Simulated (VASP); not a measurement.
Level of theory: LDA (Ceperley-Alder, Perdew-Zunger), VASP's LDA PAW potentials (set 64) (plane waves; VASP 6.6.1).

VASP input:

INCAR:
```
SYSTEM = ZrN
PREC = Accurate
ENCUT = 650
EDIFF = 1E-7
NELM = 100
ALGO = Normal
LREAL = .FALSE.
LASPH = .TRUE.
ISMEAR = 1
SIGMA = 0.1
LMAXMIX = 4
LWAVE = .FALSE.
LCHARG = .FALSE.
IBRION = 6
ISIF = 3
NFREE = 2
POTIM = 0.015
NSW = 1
```

File POSCAR:
```
ZrN
1.0
  0.0000000000   2.2642434504   2.2642434504
  2.2642434504   0.0000000000   2.2642434504
  2.2642434504   2.2642434504   0.0000000000
Zr N
1 1
direct
  0.5000000000   0.5000000000   0.5000000000
  0.0000000000   0.0000000000   0.0000000000
```

### KPOINTS
```
Automatic mesh
0
Gamma
 13 13 13
0 0 0
```

POTCAR, in this order: Zr_sv N (LDA.64 set). Program: vasp_std.

Output of the run:

**OUTCAR**
```
 ion  position               nearest neighbor table
   1  0.500  0.500  0.500-   2 2.26   2 2.26   2 2.26   2 2.26   2 2.26   2 2.26
   2  0.000  0.000  0.000-   1 2.26   1 2.26   1 2.26   1 2.26   1 2.26   1 2.26
  LATTYP: Found a face centered cubic cell.
 ALAT       =     4.5284869008
 Subroutine PRICEL returns:
 Original cell was already a primitive cell.
 Subroutine GETGRP returns: Found 48 space group operations
The static configuration has the point symmetry O_h .
The dynamic configuration has the point symmetry O_h .
 Subroutine INISYM returns: Found 48 space group operations
 Subroutine IBZKPT returns following result:
 Found     84 irreducible k-points:

 Following reciprocal coordinates:
            Coordinates               Weight
  0.000000  0.000000  0.000000      1.000000
  0.076923  0.000000  0.000000      8.000000
  0.153846  0.000000  0.000000      8.000000
  0.230769  0.000000  0.000000      8.000000
  0.307692  0.000000  0.000000      8.000000
  0.384615  0.000000  0.000000      8.000000
  0.461538  0.000000  0.000000      8.000000
  0.076923  0.076923  0.000000      6.000000
  0.153846  0.076923  0.000000     24.000000
  0.230769  0.076923  0.000000     24.000000
  0.307692  0.076923  0.000000     24.000000
  0.384615  0.076923  0.000000     24.000000
  0.461538  0.076923  0.000000     24.000000
 -0.461538  0.076923  0.000000     24.000000
 -0.384615  0.076923  0.000000     24.000000
 -0.307692  0.076923  0.000000     24.000000
 -0.230769  0.076923  0.000000     24.000000
 -0.153846  0.076923  0.000000     24.000000
 -0.076923  0.076923  0.000000     12.000000
  0.153846  0.153846  0.000000      6.000000
  0.230769  0.153846  0.000000     24.000000
  0.307692  0.153846  0.000000     24.000000
  0.384615  0.153846  0.000000     24.000000
  0.461538  0.153846  0.000000     24.000000
 -0.461538  0.153846  0.000000     24.000000
 -0.384615  0.153846  0.000000     24.000000
 -0.307692  0.153846  0.000000     24.000000
 -0.230769  0.153846  0.000000     24.000000
 -0.153846  0.153846  0.000000     12.000000
  0.230769  0.230769  0.000000      6.000000
  0.307692  0.230769  0.000000     24.000000
  0.384615  0.230769  0.000000     24.000000
  0.461538  0.230769  0.000000     24.000000
 -0.461538  0.230769  0.000000     24.000000
 -0.384615  0.230769  0.000000     24.000000
 -0.307692  0.230769  0.000000     24.000000
 -0.230769  0.230769  0.000000     12.000000
  0.307692  0.307692  0.000000      6.000000
  0.384615  0.307692  0.000000     24.000000
  0.461538  0.307692  0.000000     24.000000
 Subroutine IBZKPT_HF returns following result:
   k-points           NKPTS =     84   k-points in BZ     NKDIM =     84   number of bands    NBANDS=     12
   number of dos      NEDOS =    301   number of ions     NIONS =      2
   total plane-waves  NPLWV =  21952
   dimension x,y,z NGX =    28 NGY =   28 NGZ =   28
   dimension x,y,z NGXF=    56 NGYF=   56 NGZF=   56
   ions per type =               1   1
   PREC   = accura    normal or accurate (medium, high low for compatibility)
   ISTART =      0    job   : 0-new  1-cont  2-samecut
   ICHARG =      2    charge: 1-file 2-atom 10-const
   ISPIN  =      1    spin polarized calculation?
   LNONCOLLINEAR =      F non collinear calculations
   LSORBIT =      F    spin-orbit coupling
   INIWAV =      1    electr: 0-lowe 1-rand  2-diag
   ENCUT  =  650.0 eV  47.77 Ry    6.91 a.u.   6.66  6.66  6.66*2*pi/ulx,y,z
   NELM   =    100;   NELMIN=  2; NELMDL= -5     # of ELM steps
   EDIFF  = 0.1E-06   stopping-criterion for ELM
   LREAL  =      F    real-space projection
   NLSPLINE    = F    spline interpolate recip. space projectors
...
```

OUTCAR:
```


   1 f  =   15.412685 THz    96.840754 2PiTHz  514.111822 cm-1    63.741713 meV

   2 f  =   15.412685 THz    96.840754 2PiTHz  514.111822 cm-1    63.741713 meV

   3 f  =   15.412685 THz    96.840754 2PiTHz  514.111822 cm-1    63.741713 meV

   4 f/i=    0.002767 THz     0.017383 2PiTHz    0.092285 cm-1     0.011442 meV

   5 f/i=    0.002767 THz     0.017383 2PiTHz    0.092285 cm-1     0.011442 meV

   6 f/i=    0.002767 THz     0.017383 2PiTHz    0.092285 cm-1     0.011442 meV

 ELASTIC MODULI CONTR FROM IONIC RELAXATION (kBar)
 Direction    XX          YY          ZZ          XY          YZ          ZX
 --------------------------------------------------------------------------------
 XX           0.0000      0.0000      0.0000      0.0000      0.0000      0.0000
 YY           0.0000      0.0000      0.0000      0.0000      0.0000      0.0000
 ZZ           0.0000      0.0000      0.0000      0.0000      0.0000      0.0000
 XY           0.0000      0.0000      0.0000      0.0000      0.0000      0.0000
 YZ           0.0000      0.0000      0.0000      0.0000      0.0000      0.0000
 ZX           0.0000      0.0000      0.0000      0.0000      0.0000      0.0000
 --------------------------------------------------------------------------------

 TOTAL ELASTIC MODULI (kBar)
 Direction    XX          YY          ZZ          XY          YZ          ZX
 --------------------------------------------------------------------------------
 XX        6166.4474   1174.3519   1174.3519      0.0000      0.0000     -0.0000
 YY        1174.3519   6166.4474   1174.3519     -0.0000     -0.0000      0.0000
 ZZ        1174.3519   1174.3519   6166.4474      0.0000      0.0000      0.0000
 XY           0.0000     -0.0000      0.0000   1303.2242      0.0000     -0.0000
 YZ           0.0000     -0.0000      0.0000      0.0000   1303.2242      0.0000
 ZX          -0.0000      0.0000      0.0000     -0.0000      0.0000   1303.2242
 --------------------------------------------------------------------------------
```
(Selected blocks of OUTCAR.)

Finite-difference elastic constants of metals are sensitive to mesh and smearing; shear constants can be off by tens of GPa.

The structure comes from a computed database's ZrN entry (Fm-3m); how it stands against other phases isn't given here. It was relaxed first. The electron count is odd and the run is not spin-polarised, which forces a metal.
